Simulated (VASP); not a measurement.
Computed with r2SCAN meta-GGA, VASP's PBE PAW potentials (set 64) (plane waves; VASP 6.6.1).

A VASP calculation is set up with these files.

KPOINTS:
```
kpoints
0
gamma
4 6 1
0 0 0
```

**POSCAR**
```
BAs(110) slab
1
    4.7864054009     0.0000000000     0.0000000000
    0.0000000000     3.3844993019     0.0000000000
    0.0000000000     0.0000000000    25.1735995374
B As
6 6
Direct
  0.9623900629   0.0000000000   0.6550083521
  0.5104924575   0.5000000000   0.6013712525
  0.0041730863   0.0000000000   0.5347275104
  0.5041730863   0.5000000000   0.4652724896
  0.0104924575   0.0000000000   0.3986287475
  0.4623900629   0.5000000000   0.3449916479
  0.2702114984   0.0000000000   0.6026844996
  0.7510095079   0.5000000000   0.6772626160
  0.2517233869   0.0000000000   0.4668202066
  0.7517233869   0.5000000000   0.5331797934
  0.2510095079   0.0000000000   0.3227373840
  0.7702114984   0.5000000000   0.3973155004
```

**INCAR**
```
LMIXTAU = T
ISMEAR = 0
LDIPOL = T
DIPOL = 0.5 0.5 0.5
EDIFF = 1E-6   # SCF stop (eV)
IDIPOL = 3
LORBIT = 11   # lm-projected
LVHAR = T
LMAXMIX = 4   # l cut-off of mixed one-centre charges
ALGO = Normal
LASPH = T   # aspherical one-centre terms
LCHARG = F
ENCUT = 450   # plane-wave cut-off (eV)
PREC = Normal
SIGMA = 0.05   # width (eV)
METAGGA = R2SCAN
NELM = 100
LWAVE = F
LREAL = F   # projection in real space or not
SYSTEM = BAs(110) slab
NELMIN = 4
```

POTCAR, in this order: B As (PBE.64 set). Program: vasp_std. Read from the step before: WAVECAR.

Output of the run:

OUTCAR:
```
 ion  position               nearest neighbor table
   1  0.962  0.000  0.655-   7 1.98   8 2.05   8 2.05
   2  0.510  0.500  0.601-   7 2.05   7 2.05  10 2.07   8 2.23
   3  0.004  0.000  0.535-  10 2.08  10 2.08   9 2.08   7 2.13
   4  0.504  0.500  0.465-   9 2.08   9 2.08  10 2.08  12 2.13
   5  0.010  0.000  0.399-  12 2.05  12 2.05   9 2.07  11 2.23
   6  0.462  0.500  0.345-  12 1.98  11 2.05  11 2.05
   7  0.270  0.000  0.603-   1 1.98   2 2.05   2 2.05   3 2.13
   8  0.751  0.500  0.677-   1 2.05   1 2.05   2 2.23
   9  0.252  0.000  0.467-   5 2.07   4 2.08   4 2.08   3 2.08
  10  0.752  0.500  0.533-   2 2.07   3 2.08   3 2.08   4 2.08
  11  0.251  0.000  0.323-   6 2.05   6 2.05   5 2.23
  12  0.770  0.500  0.397-   6 1.98   5 2.05   5 2.05   4 2.13
  LATTYP: Found a simple orthorhombic cell.
 ALAT       =     3.3844993019
 B/A-ratio  =     1.4142137356
 C/A-ratio  =     7.4379095080
 Subroutine PRICEL returns:
 Original cell was already a primitive cell.
 Subroutine GETGRP returns: Found  4 space group operations
The static configuration has the point symmetry C_1h.
 The point group associated with its full space group is C_2v.
The dynamic configuration has the point symmetry C_1h.
 Subroutine INISYM returns: Found  4 space group operations
 Subroutine IBZKPT returns following result:
 Found     12 irreducible k-points:

 Following reciprocal coordinates:
            Coordinates               Weight
  0.000000  0.000000  0.000000      1.000000
  0.250000  0.000000  0.000000      2.000000
  0.500000  0.000000  0.000000      1.000000
  0.000000  0.166667  0.000000      2.000000
  0.250000  0.166667  0.000000      4.000000
  0.500000  0.166667  0.000000      2.000000
  0.000000  0.333333  0.000000      2.000000
  0.250000  0.333333  0.000000      4.000000
  0.500000  0.333333  0.000000      2.000000
  0.000000  0.500000  0.000000      1.000000
  0.250000  0.500000  0.000000      2.000000
...
```

**OSZICAR**
```
       N       E                     dE             d eps       ncg     rms          rms(c)
DAV:   1    -0.130182451784E+03   -0.13018E+03   -0.12141E-04   800   0.621E-02    0.969E-04
DAV:   2    -0.130182451632E+03    0.15281E-06   -0.20173E-06   694   0.928E-03    0.731E-04
DAV:   3    -0.130182452458E+03   -0.82646E-06   -0.63062E-07   615   0.612E-03    0.406E-04
DAV:   4    -0.130182451903E+03    0.55517E-06   -0.11648E-06   607   0.788E-03
   1 F= -.13018245E+03 E0= -.13018245E+03  d E =-.100009E-10
```

OUTCAR:
```
------------------------ aborting loop because EDIFF is reached ----------------------------------------
  FORCE on cell =-STRESS in cart. coord.  units (eV):
  Direction    XX          YY          ZZ          XY          YZ          ZX
  --------------------------------------------------------------------------------------
  Total        0.3846048     -2.8224526     -2.7527722      0.0000000      0.0000000      0.0000000
  in kB        1.5110402    -11.0888884    -10.8151271      0.0000000      0.0000000      0.0000000
  external PRESSURE =      -6.7976585 kB  Pullay stress =       0.0000000 kB
  volume of cell :      407.80
      direct lattice vectors                 reciprocal lattice vectors
     4.786405401  0.000000000  0.000000000     0.208925053  0.000000000  0.000000000
     0.000000000  3.384499302  0.000000000     0.000000000  0.295464679  0.000000000
     0.000000000  0.000000000 25.173599537     0.000000000  0.000000000  0.039724156
 POSITION                                       TOTAL-FORCE (eV/Angst)
 -----------------------------------------------------------------------------------
      4.60639      0.00000     16.48892        -0.502615      0.000000      0.234392
      2.44342      1.69225     15.13868         0.250761      0.000000      0.332131
      0.01997      0.00000     13.46102         0.017693      0.000000     -0.189247
      2.41318      1.69225     11.71258         0.017693      0.000000      0.189247
      0.05022      0.00000     10.03492         0.250761      0.000000     -0.332131
      2.21319      1.69225      8.68468        -0.502615      0.000000     -0.234392
      1.29334      0.00000     15.17174        -0.209520      0.000000     -0.383903
      3.59464      1.69225     17.04914         0.000681      0.000000     -0.510234
      1.20485      0.00000     11.75154         0.442999      0.000000     -0.381896
      3.59805      1.69225     13.42205         0.442999      0.000000      0.381896
      1.20143      0.00000      8.12446         0.000681      0.000000      0.510234
      3.68654      1.69225     10.00186        -0.209520      0.000000      0.383903
 -----------------------------------------------------------------------------------
    total drift:                               -0.000890     -0.000000     -0.000005
  FREE ENERGIE OF THE ION-ELECTRON SYSTEM (eV)
  ---------------------------------------------------
  free  energy   TOTEN  =      -130.1824519029 eV

  energy  without entropy=     -130.1824519029  energy(sigma->0) =     -130.18245190

 total charge

# of ion       s       p       d       tot
------------------------------------------
    1        0.721   1.020   0.000   1.741
    2        0.670   1.108   0.000   1.778
    3        0.669   1.121   0.000   1.790
    4        0.669   1.121   0.000   1.790
    5        0.670   1.108   0.000   1.778
    6        0.721   1.020   0.000   1.741
    7        1.174   1.710   0.096   2.980
    8        1.232   1.579   0.056   2.867
    9        1.173   1.686   0.090   2.949
   10        1.173   1.686   0.090   2.949
   11        1.232   1.579   0.056   2.867
   12        1.174   1.710   0.096   2.980
--------------------------------------------------
tot         11.278  16.446   0.484  28.209
```
(Selected blocks of OUTCAR.)

This is a static run at a fixed geometry, and its SCF cycle converged. Forces of up to 0.58 eV/Å remain on the atoms, so the slab is not relaxed at this level.

The cell is a thin slab with vacuum, built from BAs (zinc blende): (110) face.
